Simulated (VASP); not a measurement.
VASP runs on CoAs (space group Pm-3m) share one base input (PBE GGA, plane waves, VASP's PBE PAW potentials (set 64)) and change the settings named in each case.

POSCAR:
```
CoAs
1
    2.9797880000     0.0000000000     0.0000000000
    0.0000000000     2.9797880000     0.0000000000
    0.0000000000     0.0000000000     2.9797880000
Co As
1 1
Direct
  0.0000000000   0.0000000000   0.0000000000
  0.5000000000   0.5000000000   0.5000000000
```

**INCAR**
```
! general
SYSTEM  = CoAs
PREC    = Accurate
ENCUT   = 300
LREAL   = F
LASPH   = T

! electronic loop
EDIFF   = 1E-6
NELM    = 100
ALGO    = Normal
LMAXMIX = 4

! smearing
ISMEAR  = -1
SIGMA   = 0.05

! functional
GGA     = PE

! spin
ISPIN   = 2
MAGMOM  = 3.0 0.0

! ions
ISIF    = 2

! output
LWAVE   = F
LCHARG  = F
LORBIT  = 11
```

File KPOINTS:
```
kpoints
0
Gamma
  6 6 6
0 0 0
```

POTCAR, in this order: Co As (PBE.64 set). Program: vasp_std.

```json
[
 {"change": "base run", "E(σ→0) (eV/atom)": "-5.7482", "pressure (GPa)": "2.87", "−TS (eV)": "-0.0161"},
 {"change": "GGA = PS", "E(σ→0) (eV/atom)": "-6.3664", "pressure (GPa)": "___", "−TS (eV)": "-0.0175"},
 {"change": "GGA_COMPAT = .FALSE., ISPIN removed, LNONCOLLINEAR = .TRUE., LSORBIT = .TRUE., MAGMOM = 0.0 0.0 3.0 0.0 0.0 0.0, program vasp_ncl", "E(σ→0) (eV/atom)": "-5.7576", "pressure (GPa)": "2.76", "−TS (eV)": "-0.0161"},
 {"change": "KPOINTS 5×5×5 Γ-centred mesh", "E(σ→0) (eV/atom)": "-5.7369", "pressure (GPa)": "-0.08", "−TS (eV)": "-0.0230"}
]
```

Problem. What belongs in the gap?

Solution. 
- GGA = PS, pressure (GPa): -4.12

Energies of different potentials or functionals have different zeros.  At 300 eV the pressure can carry a Pulay error. The k-mesh is not converged: from 6×6×6 to 5×5×5 the pressure goes from 2.87 to -0.08 GPa and the moment from 1.00 to 0.75 μB per cell, so the absolute pressures are rough.

Left out are runs that ran out of time, are held back, or changed the cell or the kind of run, fixed moments of cells without a moment, rows past the twelfth, gaps on odd meshes, pressures of charged cells and columns that move by less than the noise.

The structure was generated: CoAs was put into an ordered model structure, which need not be its known phase. The cell was not relaxed at this level, its lattice was scaled by up to 2.5 %.
